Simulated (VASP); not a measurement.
Method: PBE GGA, VASP's PBE PAW potentials (set 64) (plane waves; VASP).

A VASP calculation is set up with these files.

POSCAR:
```
Re
1
    2.8070560000     0.0000000000     0.0000000000
   -1.4035280000     2.4309820000     0.0000000000
    0.0000000000     0.0000000000     9.0702510000
Re
4
Direct
  0.0000000000   0.0000000000   0.0000000000
  0.0000000000   0.0000000000   0.5000000000
  0.3333330000   0.6666670000   0.2500000000
  0.6666670000   0.3333330000   0.7500000000
```

KPOINTS:
```
Regular mesh
0
gamma
11 11 3
0.5 0.5 0.5
```

### INCAR
```
ALGO = Normal
EDIFF = 1E-8
ENCUT = 210
GGA = PE
IBRION = 8
ISIF = 2
ISMEAR = 1
LASPH = .TRUE.
LCHARG = .FALSE.
LEPSILON = .FALSE.
LMAXMIX = 6
LREAL = .FALSE.
LWAVE = .FALSE.
NELM = 100
NSW = 1
PREC = Accurate
SIGMA = 0.05
SYSTEM = Re
```

POTCAR, in this order: Re (PBE.64 set). Program: vasp_std.

The run wrote:

File OSZICAR:
```
...
RMM:  12    -0.204141923087E+00   -0.30676E-06   -0.57639E-06  9651   0.324E-03    0.204E-04
RMM:  13    -0.204141475592E+00    0.44749E-06   -0.30129E-06 10480   0.245E-03    0.140E-04
RMM:  14    -0.204141881542E+00   -0.40595E-06   -0.53016E-06 10400   0.227E-03    0.981E-05
RMM:  15    -0.204141858907E+00    0.22635E-07   -0.47769E-06 10290   0.224E-03    0.773E-05
RMM:  16    -0.204141956846E+00   -0.97939E-07   -0.10755E-05 10407   0.217E-03    0.265E-05
RMM:  17    -0.204141774342E+00    0.18250E-06   -0.14237E-05 10632   0.219E-03    0.254E-05
RMM:  18    -0.204142022618E+00   -0.24828E-06   -0.14204E-05 10699   0.218E-03    0.113E-05
RMM:  19    -0.204141744855E+00    0.27776E-06   -0.29037E-05 10652   0.219E-03    0.187E-05
RMM:  20    -0.204141934848E+00   -0.18999E-06   -0.15712E-05 10780   0.217E-03    0.822E-06
RMM:  21    -0.204141719055E+00    0.21579E-06   -0.28945E-05 10744   0.219E-03    0.165E-05
RMM:  22    -0.204141934413E+00   -0.21536E-06   -0.19901E-05 10799   0.217E-03    0.765E-06
RMM:  23    -0.204141648905E+00    0.28551E-06   -0.11707E-05 10766   0.218E-03    0.148E-05
RMM:  24    -0.204141948037E+00   -0.29913E-06   -0.91094E-06 10818   0.217E-03    0.753E-06
RMM:  25    -0.204141662145E+00    0.28589E-06    0.26649E-06 10797   0.219E-03    0.138E-05
RMM:  26    -0.204141918317E+00   -0.25617E-06   -0.27826E-06 10841   0.217E-03    0.691E-06
RMM:  27    -0.204141670418E+00    0.24790E-06    0.15156E-06 10813   0.218E-03    0.129E-05
RMM:  28    -0.204141885791E+00   -0.21537E-06    0.13204E-06 10855   0.216E-03    0.662E-06
RMM:  29    -0.204141680377E+00    0.20541E-06    0.15985E-06 10826   0.217E-03    0.123E-05
RMM:  30    -0.204141854141E+00   -0.17376E-06    0.33843E-06 10871   0.216E-03    0.639E-06
RMM:  31    -0.204141695790E+00    0.15835E-06    0.38782E-06 10834   0.217E-03    0.117E-05
RMM:  32    -0.204141850424E+00   -0.15463E-06    0.45691E-06 10878   0.216E-03    0.632E-06
RMM:  33    -0.204141698240E+00    0.15218E-06    0.68161E-06 10841   0.216E-03    0.112E-05
RMM:  34    -0.204141855501E+00   -0.15726E-06    0.70379E-06 10887   0.216E-03    0.631E-06
RMM:  35    -0.204141699669E+00    0.15583E-06    0.95207E-06 10842   0.216E-03    0.107E-05
RMM:  36    -0.204141862352E+00   -0.16268E-06    0.91486E-06 10907   0.216E-03    0.623E-06
RMM:  37    -0.204141699462E+00    0.16289E-06    0.11101E-05 10844   0.216E-03    0.103E-05
RMM:  38    -0.204141856296E+00   -0.15683E-06    0.10108E-05 10908   0.216E-03    0.616E-06
RMM:  39    -0.204141703354E+00    0.15294E-06    0.12436E-05 10854   0.216E-03    0.997E-06
RMM:  40    -0.204141838787E+00   -0.13543E-06    0.10638E-05 10908   0.216E-03    0.610E-06
RMM:  41    -0.204141706638E+00    0.13215E-06    0.13474E-05 10855   0.215E-03    0.968E-06
RMM:  42    -0.204141828623E+00   -0.12198E-06    0.10981E-05 10907   0.215E-03    0.603E-06
RMM:  43    -0.204141701983E+00    0.12664E-06    0.14449E-05 10859   0.215E-03    0.938E-06
RMM:  44    -0.204141829191E+00   -0.12721E-06    0.11361E-05 10909   0.215E-03    0.594E-06
RMM:  45    -0.204141696973E+00    0.13222E-06    0.15136E-05 10866   0.215E-03    0.910E-06
RMM:  46    -0.204141834543E+00   -0.13757E-06    0.12130E-05 10914   0.215E-03    0.587E-06
RMM:  47    -0.204141697227E+00    0.13732E-06    0.15585E-05 10870   0.215E-03    0.891E-06
RMM:  48    -0.204141836844E+00   -0.13962E-06    0.13059E-05 10922   0.215E-03    0.577E-06
RMM:  49    -0.204141696932E+00    0.13991E-06    0.16023E-05 10873   0.215E-03    0.879E-06
RMM:  50    -0.204141835421E+00   -0.13849E-06    0.13832E-05 10925   0.215E-03    0.566E-06
RMM:  51    -0.204141695491E+00    0.13993E-06    0.16468E-05 10881   0.215E-03    0.869E-06
RMM:  52    -0.204141836308E+00   -0.14082E-06    0.14149E-05 10927   0.215E-03    0.555E-06
RMM:  53    -0.204141694341E+00    0.14197E-06    0.16804E-05 10885   0.215E-03    0.856E-06
RMM:  54    -0.204141838838E+00   -0.14450E-06    0.14342E-05 10930   0.215E-03    0.544E-06
RMM:  55    -0.204141691155E+00    0.14768E-06    0.17148E-05 10889   0.215E-03    0.844E-06
RMM:  56    -0.204141842114E+00   -0.15096E-06    0.14556E-05 10938   0.215E-03    0.533E-06
RMM:  57    -0.204141686790E+00    0.15532E-06    0.17383E-05 10901   0.215E-03    0.833E-06
RMM:  58    -0.204141846415E+00   -0.15963E-06    0.14746E-05 10936   0.215E-03    0.523E-06
RMM:  59    -0.204141683747E+00    0.16267E-06    0.17457E-05 10900   0.215E-03    0.822E-06
RMM:  60    -0.204141849255E+00   -0.16551E-06    0.14940E-05 10937   0.215E-03    0.517E-06
RMM:  61    -0.204141682917E+00    0.16634E-06    0.17510E-05 10908   0.215E-03    0.810E-06
RMM:  62    -0.204141851182E+00   -0.16827E-06    0.15079E-05 10939   0.215E-03    0.512E-06
RMM:  63    -0.204141682295E+00    0.16889E-06    0.17604E-05 10914   0.215E-03    0.798E-06
RMM:  64    -0.204141853190E+00   -0.17090E-06    0.15162E-05 10937   0.215E-03    0.508E-06
RMM:  65    -0.204141682031E+00    0.17116E-06    0.17691E-05 10927   0.215E-03    0.785E-06
RMM:  66    -0.204141855489E+00   -0.17346E-06    0.15252E-05 10940   0.215E-03    0.504E-06
RMM:  67    -0.204141681799E+00    0.17369E-06    0.17722E-05 10926   0.215E-03    0.773E-06
RMM:  68    -0.204141858198E+00   -0.17640E-06    0.15338E-05 10951   0.215E-03    0.502E-06
RMM:  69    -0.204141681586E+00    0.17661E-06    0.17709E-05 10935   0.215E-03    0.760E-06
RMM:  70    -0.204141859580E+00   -0.17799E-06    0.15393E-05 10942   0.215E-03    0.498E-06
RMM:  71    -0.204141680181E+00    0.17940E-06    0.17724E-05 10932   0.215E-03    0.751E-06
RMM:  72    -0.204141860469E+00   -0.18029E-06    0.15420E-05 10947   0.214E-03    0.492E-06
RMM:  73    -0.204141678828E+00    0.18164E-06    0.17730E-05 10934   0.215E-03    0.742E-06
RMM:  74    -0.204141863129E+00   -0.18430E-06    0.15383E-05 10946   0.214E-03    0.488E-06
RMM:  75    -0.204141680140E+00    0.18299E-06    0.17677E-05 10936   0.215E-03    0.733E-06
RMM:  76    -0.204141866280E+00   -0.18614E-06    0.15309E-05 10953   0.214E-03    0.486E-06
RMM:  77    -0.204141682159E+00    0.18412E-06    0.17565E-05 10938   0.215E-03    0.725E-06
RMM:  78    -0.204141869631E+00   -0.18747E-06    0.15196E-05 10947   0.214E-03    0.486E-06
RMM:  79    -0.204141684826E+00    0.18480E-06    0.17411E-05 10938   0.214E-03    0.712E-06
RMM:  80    -0.204141871524E+00   -0.18670E-06    0.15083E-05 10953   0.214E-03    0.484E-06
RMM:  81    -0.204141685906E+00    0.18562E-06    0.17307E-05 10941   0.214E-03    0.698E-06
RMM:  82    -0.204141872743E+00   -0.18684E-06    0.15014E-05 10951   0.214E-03    0.482E-06
RMM:  83    -0.204141687936E+00    0.18481E-06    0.17243E-05 10942   0.214E-03    0.688E-06
RMM:  84    -0.204141874538E+00   -0.18660E-06    0.14978E-05 10960   0.214E-03    0.472E-06
RMM:  85    -0.204141690936E+00    0.18360E-06    0.17201E-05 10949   0.214E-03    0.682E-06
RMM:  86    -0.204141875541E+00   -0.18460E-06    0.14986E-05 10957   0.214E-03    0.462E-06
RMM:  87    -0.204141693005E+00    0.18254E-06    0.17169E-05 10948   0.214E-03    0.678E-06
RMM:  88    -0.204141876728E+00   -0.18372E-06    0.15001E-05 10964   0.214E-03    0.453E-06
RMM:  89    -0.204141694684E+00    0.18204E-06    0.17155E-05 10951   0.214E-03    0.673E-06
RMM:  90    -0.204141877756E+00   -0.18307E-06    0.15018E-05 10962   0.214E-03    0.450E-06
RMM:  91    -0.204141695115E+00    0.18264E-06    0.17160E-05 10949   0.214E-03    0.667E-06
RMM:  92    -0.204141876930E+00   -0.18181E-06    0.15036E-05 10968   0.214E-03    0.446E-06
RMM:  93    -0.204141695074E+00    0.18186E-06    0.17197E-05 10952   0.214E-03    0.661E-06
RMM:  94    -0.204141874542E+00   -0.17947E-06    0.15065E-05 10965   0.214E-03    0.443E-06
RMM:  95    -0.204141694118E+00    0.18042E-06    0.17240E-05 10955   0.214E-03    0.655E-06
RMM:  96    -0.204141872164E+00   -0.17805E-06    0.15091E-05 10967   0.214E-03    0.440E-06
RMM:  97    -0.204141693375E+00    0.17879E-06    0.17268E-05 10958   0.214E-03    0.650E-06
RMM:  98    -0.204141871144E+00   -0.17777E-06    0.15119E-05 10963   0.214E-03    0.437E-06
RMM:  99    -0.204141693318E+00    0.17783E-06    0.17281E-05 10956   0.214E-03    0.644E-06
RMM: 100    -0.204141871124E+00   -0.17781E-06    0.15153E-05 10968   0.214E-03    0.434E-06
 Linear response finished
```

### OUTCAR
```
------------------------ aborting loop because EDIFF is reached ----------------------------------------

   1 f  =    4.775218 THz    30.003582 2PiTHz  159.284139 cm-1    19.748707 meV
             X         Y         Z           dx          dy          dz
      0.000000  0.000000  0.000000     0.000000    0.000000   -0.707107
      0.000000  0.000000  4.535126     0.000000    0.000000    0.707107
     -0.000001  1.620655  2.267563    -0.000000   -0.000000    0.000000
      1.403529  0.810327  6.802688    -0.000000   -0.000000   -0.000000

   2 f  =    4.533528 THz    28.484996 2PiTHz  151.222216 cm-1    18.749157 meV
             X         Y         Z           dx          dy          dz
      0.000000  0.000000  0.000000    -0.000000    0.000000    0.000000
      0.000000  0.000000  4.535126    -0.000000    0.000000    0.000000
     -0.000001  1.620655  2.267563     0.000000   -0.000000   -0.707107
      1.403529  0.810327  6.802688     0.000000   -0.000000    0.707107

   3 f  =    3.390979 THz    21.306148 2PiTHz  113.110876 cm-1    14.023955 meV
             X         Y         Z           dx          dy          dz
      0.000000  0.000000  0.000000     0.000000    0.499740    0.000000
      0.000000  0.000000  4.535126     0.000000    0.499740    0.000000
     -0.000001  1.620655  2.267563    -0.000000   -0.500260   -0.000000
      1.403529  0.810327  6.802688    -0.000000   -0.500260   -0.000000

   4 f  =    3.390978 THz    21.306146 2PiTHz  113.110867 cm-1    14.023954 meV
             X         Y         Z           dx          dy          dz
      0.000000  0.000000  0.000000    -0.499740    0.000000   -0.000000
      0.000000  0.000000  4.535126    -0.499740    0.000000    0.000000
     -0.000001  1.620655  2.267563     0.500260   -0.000000   -0.000000
      1.403529  0.810327  6.802688     0.500260   -0.000000   -0.000000

   5 f  =    2.730126 THz    17.153886 2PiTHz   91.067195 cm-1    11.290888 meV
             X         Y         Z           dx          dy          dz
      0.000000  0.000000  0.000000     0.000000   -0.000000    0.500061
      0.000000  0.000000  4.535126     0.000000   -0.000000    0.500061
     -0.000001  1.620655  2.267563    -0.000000    0.000000   -0.499939
      1.403529  0.810327  6.802688     0.000000   -0.000000   -0.499939

   6 f  =    2.534341 THz    15.923733 2PiTHz   84.536510 cm-1    10.481187 meV
             X         Y         Z           dx          dy          dz
      0.000000  0.000000  0.000000     0.000000    0.000000   -0.000000
      0.000000  0.000000  4.535126    -0.000000   -0.000000   -0.000000
     -0.000001  1.620655  2.267563     0.000000    0.707107    0.000000
      1.403529  0.810327  6.802688    -0.000000   -0.707107    0.000000

   7 f  =    2.534341 THz    15.923732 2PiTHz   84.536504 cm-1    10.481186 meV
             X         Y         Z           dx          dy          dz
      0.000000  0.000000  0.000000     0.000000    0.000000    0.000000
      0.000000  0.000000  4.535126    -0.000000   -0.000000    0.000000
     -0.000001  1.620655  2.267563     0.707107   -0.000000   -0.000000
      1.403529  0.810327  6.802688    -0.707107    0.000000   -0.000000

   8 f  =    2.516750 THz    15.813207 2PiTHz   83.949748 cm-1    10.408437 meV
             X         Y         Z           dx          dy          dz
      0.000000  0.000000  0.000000    -0.000000   -0.707107    0.000000
      0.000000  0.000000  4.535126     0.000000    0.707107   -0.000000
     -0.000001  1.620655  2.267563     0.000000    0.000000   -0.000000
      1.403529  0.810327  6.802688    -0.000000   -0.000000    0.000000

   9 f  =    2.516750 THz    15.813206 2PiTHz   83.949741 cm-1    10.408437 meV
             X         Y         Z           dx          dy          dz
      0.000000  0.000000  0.000000     0.707107   -0.000000    0.000000
      0.000000  0.000000  4.535126    -0.707107    0.000000   -0.000000
     -0.000001  1.620655  2.267563    -0.000000   -0.000000   -0.000000
      1.403529  0.810327  6.802688     0.000000    0.000000    0.000000

  10 f/i=    0.000334 THz     0.002097 2PiTHz    0.011133 cm-1     0.001380 meV
             X         Y         Z           dx          dy          dz
      0.000000  0.000000  0.000000    -0.000000   -0.000000   -0.499939
      0.000000  0.000000  4.535126    -0.000000   -0.000000   -0.499939
     -0.000001  1.620655  2.267563    -0.000000   -0.000000   -0.500061
      1.403529  0.810327  6.802688    -0.000000   -0.000000   -0.500061

  11 f/i=    0.001763 THz     0.011079 2PiTHz    0.058816 cm-1     0.007292 meV
             X         Y         Z           dx          dy          dz
      0.000000  0.000000  0.000000     0.500257   -0.001605   -0.000000
      0.000000  0.000000  4.535126     0.500257   -0.001605   -0.000000
     -0.000001  1.620655  2.267563     0.499737   -0.001604   -0.000000
      1.403529  0.810327  6.802688     0.499737   -0.001604   -0.000000

  12 f/i=    0.001763 THz     0.011079 2PiTHz    0.058816 cm-1     0.007292 meV
             X         Y         Z           dx          dy          dz
      0.000000  0.000000  0.000000    -0.001605   -0.500257    0.000000
      0.000000  0.000000  4.535126    -0.001605   -0.500257    0.000000
     -0.000001  1.620655  2.267563    -0.001604   -0.499737    0.000000
      1.403529  0.810327  6.802688    -0.001604   -0.499737    0.000000

 ELASTIC MODULI CONTR FROM IONIC RELAXATION (kBar)
 Direction    XX          YY          ZZ          XY          YZ          ZX
 --------------------------------------------------------------------------------
 XX          -7.4673      7.4673      0.0000     -0.0000      0.0000      0.0000
 YY           7.4673     -7.4673     -0.0000      0.0000     -0.0000      0.0000
 ZZ           0.0000     -0.0000     -0.0000      0.0000     -0.0000      0.0000
 XY          -0.0000      0.0000      0.0000     -7.4673      0.0000      0.0000
 YZ           0.0000     -0.0000     -0.0000      0.0000     -0.0000      0.0000
 ZX           0.0000      0.0000      0.0000      0.0000      0.0000      0.0000
 --------------------------------------------------------------------------------
```
(Selected blocks of OUTCAR.)

OUTCAR:
```
 val. band max:        7.3441958178   @ k =   0.4091   0.3182   0.1667

 cond. band min:       7.3656038309   @ k =   0.5000   0.3182   0.1667


 Fermi energy:         7.3620347226

 k-point     1 :       0.0455    0.0455    0.1667
  band No.  band energies     occupation
      1      -1.9264      2.00000
      2      -0.3176      2.00000
      3       0.7158      2.00000
      4       1.2644      2.00000
      5       4.7890      2.00000
      6       4.9584      2.00000
      7       5.3455      2.00000
      8       5.4654      2.00000
      9       5.7174      2.00000
     10       5.7889      2.00000
     11       5.7998      2.00000
     12       6.1848      2.00000
     13       6.3401      2.00000
     14       6.3742      2.00000
     15       6.4485      2.00000
     16       6.9908      2.00000
     17       7.7998     -0.00000
     18       7.8511     -0.00000

 k-point     2 :       0.1364    0.0455    0.1667
  band No.  band energies     occupation
      1      -1.1814      2.00000
      2       0.3254      2.00000
      3       1.3777      2.00000
      4       1.9345      2.00000
      5       4.1525      2.00000
      6       4.4975      2.00000
      7       4.6984      2.00000
      8       5.0149      2.00000
      9       5.3222      2.00000
     10       5.7758      2.00000
     11       6.1750      2.00000
     12       6.2985      2.00000
     13       6.3910      2.00000
     14       6.6882      2.00000
     15       6.9226      2.00000
     16       7.0571      2.00000
     17       7.3964      0.08859
     18       7.6248     -0.00000

 k-point     3 :       0.2273    0.0455    0.1667
  band No.  band energies     occupation
      1      -0.0505      2.00000
      2       1.0865      2.00000
      3       1.9588      2.00000
      4       2.5942      2.00000
      5       3.6005      2.00000
      6       4.0123      2.00000
      7       4.1728      2.00000
      8       4.4796      2.00000
      9       5.2275      2.00000
...
```

At this cut-off the stress carries a Pulay error, which pulls relaxed volumes low. Unless said otherwise, spin-orbit coupling is left out, though it shifts the bands of the heavy elements here.

The structure is a hypothetical double-hcp stacking of Re, from a computed database; rhenium's ground state is hcp. The cell was scaled in volume and not relaxed at this level, so the frequencies aren't those of Re at equilibrium. The linear-response loop shown in OSZICAR stopped at NELM = 100 with its energy still swinging by more than EDIFF, so it did not converge to that threshold, whatever the OUTCAR line on EDIFF suggests. The run is one of a series of settings (EDIFF = 1E-8, ENCUT = 210, IBRION = 8, LEPSILON = .FALSE., NSW = 1 against the base run), some of them coarse on purpose.
